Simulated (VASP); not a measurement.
**P (relaxed from the layer:black-P structure): computed properties**

Method: PBEsol GGA, VASP's PBE PAW potentials (set 64) (plane waves; VASP).

```yaml
space_group: Pmna (53)
cell: a = 3.2968 Å, b = 18.1335 Å, c = 4.3979 Å, α = 90.00°, β = 90.00°, γ = 90.00°
band gap (over mesh and band path): 0.71 eV
smallest direct gap (over mesh and band path): 0.71 eV
band_edge_character: indirect, Γ-X at 0.10 to Γ
optical Γ-point spectrum: 111, 189, 224, 366, 425, 427, 433, 453, 463 cm⁻¹
```

```cif
data_P4
_chemical_formula_sum 'P4'
_space_group_name_H-M_alt 'P 1'
_space_group_IT_number 1
_cell_length_a 4.39792
_cell_length_b 3.29683
_cell_length_c 18.13346
_cell_angle_alpha 90.000
_cell_angle_beta 90.000
_cell_angle_gamma 90.000
loop_
_space_group_symop_operation_xyz
  'x, y, z'
loop_
_atom_site_label
_atom_site_type_symbol
_atom_site_fract_x
_atom_site_fract_y
_atom_site_fract_z
_atom_site_occupancy
P1 P 0.58148 0.00000 0.55828 1
P2 P 0.91852 0.50000 0.55828 1
P3 P 0.41852 0.00000 0.44172 1
P4 P 0.08148 0.50000 0.44172 1
```

The cell holds vacuum, so volume and density refer to the whole cell.   The cell holds a wide vacuum, so values per volume refer to the whole cell.

The cell is a sheet with vacuum, built from a generated structure.
